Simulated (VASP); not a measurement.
# Settings for SO₂F₂: excitations by TDDFT

SO₂F₂, molecule in box, 5 atoms in the cell. PBE0, TDDFT by the Casida equation; PAW potentials O, S, F (PBE set). VASP 6.6.1.

Wanted: first excitation within 0.05 eV.

Kernel: hybrid exchange.

POSCAR of the starting run:
```
SO2F2
1.0
   11.3000000000      0.0000000000      0.0000000000
    0.0000000000     11.3000000000      0.0000000000
    0.0000000000      0.0000000000     11.3000000000
O S F
2 1 2
Direct
    0.4656460198      0.4866283172      0.6258123880
    0.5999646004      0.4236991172      0.4629451278
    0.5062743349      0.4914247809      0.5084849579
    0.3990354004      0.4763185862      0.4258920375
    0.5290796446      0.6219291986      0.4768654888
```

The series start from Conduction bands in the pairs: 36; Valence bands in the pairs: 12; Vacuum around the molecule (Å): 9; Plane-wave cutoff (eV): 400. Each series keeps the choices made before it, and each single choice may use up half of a tolerance. Times cover all steps of a run.

## Conduction bands in the pairs

| Conduction bands in the pairs | First excitation (eV) |
|---|---|
| 4 | 8.347 |
| 12 | 8.294 |
| 24 | 8.279 |
| 36 | 8.263 |
| 60 | 8.258 |
| 100 (reference) | 8.254 |

Chosen: 36, the loosest value from which every tighter one stays within half of the tolerance.

## Valence bands in the pairs

| Valence bands in the pairs | First excitation (eV) |
|---|---|
| 1 | 8.306 |
| 3 | 8.284 |
| 6 | 8.267 |
| 12 (reference) | 8.263 |

Chosen: 3.

## Vacuum around the molecule (Å)

| Vacuum around the molecule (Å) | First excitation (eV) | Time (s) |
|---|---|---|
| 6 | 8.096 | 22 |
| 9 | 8.284 | 85 |
| 12 (reference) | 8.313 | 160 |

Chosen: 12; the next looser run is off by more than half of the tolerance, so convergence isn't shown beyond this value.

## Plane-wave cutoff (eV)

| Plane-wave cutoff (eV) | First excitation (eV) |
|---|---|
| 280 | 8.444 |
| 340 | 8.354 |
| 400 | 8.313 |
| 480 (reference) | 8.288 |

Chosen: 480; the next looser run is off by more than half of the tolerance, so convergence isn't shown beyond this value.

## All choices together

| Input | First excitation (eV) |
|---|---|
| one pair of orbitals (naive) | 8.510 |
| chosen settings | 8.288 |
| reference settings throughout | 8.256 |

The chosen settings stay within the tolerance of the reference run, but the reference itself isn't shown to be converged in: Vacuum around the molecule (Å), Plane-wave cutoff (eV).

## The input

INCAR.step1:
```
PREC = Accurate ; ENCUT = 480
ISMEAR = 0 ; SIGMA = 0.02
EDIFF = 1E-5 ; LASPH = T
LWAVE = T ; LCHARG = F
NBANDS = 56
```

INCAR.step2:
```
PREC = Accurate ; ENCUT = 480
ISMEAR = 0 ; SIGMA = 0.02
EDIFF = 1E-7 ; LASPH = T
LWAVE = T ; LCHARG = F
LOPTICS = T ; ALGO = Normal
NBANDS = 56 ; NEDOS = 2000
CSHIFT = 0.1 ; GGA = PE
LHFCALC = T ; AEXX = 0.25
ISTART = 1 ; PRECFOCK = Fast
HFRCUT = -1
```

INCAR.step3:
```
PREC = Accurate ; ENCUT = 480
ISMEAR = 0 ; SIGMA = 0.02
EDIFF = 1E-7 ; LASPH = T
LWAVE = F ; LCHARG = F
ALGO = TDHF ; NBANDS = 56
NBANDSO = 3 ; NBANDSV = 36
IBSE = 2 ; NBSEEIG = 6
LHARTREE = T ; LADDER = T
LFXC = T ; ENCUTGW = 150
GGA = PE ; LHFCALC = T
AEXX = 0.25 ; ISTART = 1
PRECFOCK = Fast ; HFRCUT = -1
ANTIRES = 0 ; OMEGAMAX = 25
CSHIFT = 0.15 ; NOMEGA = 1000
```

KPOINTS:
```
k-points
0
Gamma
  1 1 1
```

POSCAR:
```
SO2F2
1.0
   14.3000000000      0.0000000000      0.0000000000
    0.0000000000     14.3000000000      0.0000000000
    0.0000000000      0.0000000000     14.3000000000
O S F
2 1 2
Direct
    0.4728531485      0.4894335653      0.5994181807
    0.5789930059      0.4397062954      0.4707188772
    0.5049580408      0.4932237779      0.5067048968
    0.4202167849      0.4812867150      0.4414391625
    0.5229790199      0.5963496464      0.4817188828
```

Commands (each step's output is kept before the next begins):
```
cat potpaw_PBE.64/O/POTCAR potpaw_PBE.64/S/POTCAR potpaw_PBE.64/F/POTCAR > POTCAR
cp INCAR.step1 INCAR
mpirun -np 4 vasp_gam > vasp.out
cp INCAR.step2 INCAR
mpirun -np 4 vasp_gam > vasp.out
cp INCAR.step3 INCAR
mpirun -np 4 vasp_gam > vasp.out
```

The chosen input took VASP 6.6.1 250 s on 4 cores (Intel Xeon 6975P-C (Granite Rapids)), a shared host.
